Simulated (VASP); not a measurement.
Calculation: PBE GGA, VASP's PBE PAW potentials (set 64) (plane waves; VASP 6.6.1).

VASP ran on this input.

**POSCAR**
```
Li3Ag
1
    3.9457680000     0.0000000000     0.0000000000
    0.0000000000     3.9457680000     0.0000000000
    0.0000000000     0.0000000000     3.9457680000
Li Ag
3 1
Direct
  0.0097160000   0.4887860000   0.5003040000
  0.4903980000   0.5246170000   0.0049260000
  0.5050400000   0.0017480000   0.4961940000
 -0.0051540000  -0.0151510000  -0.0014240000
```

**KPOINTS**
```
Automatic mesh
0
Gamma
1 1 1
0 0 0
```

INCAR:
```
SIGMA  =  0.272   ! width (eV)
LCHARG  =  F
EDIFF  =  1E-6
ENCUT  =  400
LMAXMIX  =  4
LWAVE  =  F
NELM  =  100
LASPH  =  T   ! aspherical one-centre terms
PREC  =  Accurate
ISIF  =  2
LREAL  =  F
GGA  =  PE   ! PBE
ISMEAR  =  0
ALGO  =  Normal
SYSTEM  =  Li3Ag
```

POTCAR, in this order: Li_sv Ag (PBE.64 set). Program: vasp_std.

At this cut-off the stress carries a Pulay error, which pulls relaxed volumes low.

### Question
Estimate the energy per atom (σ→0), pressure, largest force.

### Answer

```
Quantity                       Result
---------------------  --------------
energy per atom (σ→0)  -1.863 eV/atom
pressure                    14.4 kbar
largest force              0.348 eV/Å
```

OSZICAR:
```
...
DAV:   8    -0.766004878788E+01    0.26239E-02   -0.62172E-03    28   0.659E-01    0.114E-01
DAV:   9    -0.766048779091E+01   -0.43900E-03   -0.93159E-04    40   0.231E-01    0.478E-02
DAV:  10    -0.766060135948E+01   -0.11357E-03   -0.11950E-04    28   0.741E-02    0.156E-02
DAV:  11    -0.766061198425E+01   -0.10625E-04   -0.14346E-05    40   0.276E-02    0.698E-03
DAV:  12    -0.766061428277E+01   -0.22985E-05   -0.28670E-06    40   0.167E-02    0.364E-03
DAV:  13    -0.766061544761E+01   -0.11648E-05   -0.16626E-06    40   0.126E-02    0.860E-04
DAV:  14    -0.766061569920E+01   -0.25159E-06   -0.20713E-07    32   0.481E-03
   1 F= -.76606157E+01 E0= -.74521897E+01  d E =-.416852E+00
```

The structure was generated: Li3Ag was put into an ordered model structure, which need not be its known phase. The cell was not relaxed at this level, atoms are displaced from their ideal sites. The k-mesh is coarse (spacing up to 1.59 per Å, 2π included), so the numbers may not be converged in it. The run is one of a series of settings (KPOINTS 1×1×1 Γ-centred mesh against the base run), some of them coarse on purpose.
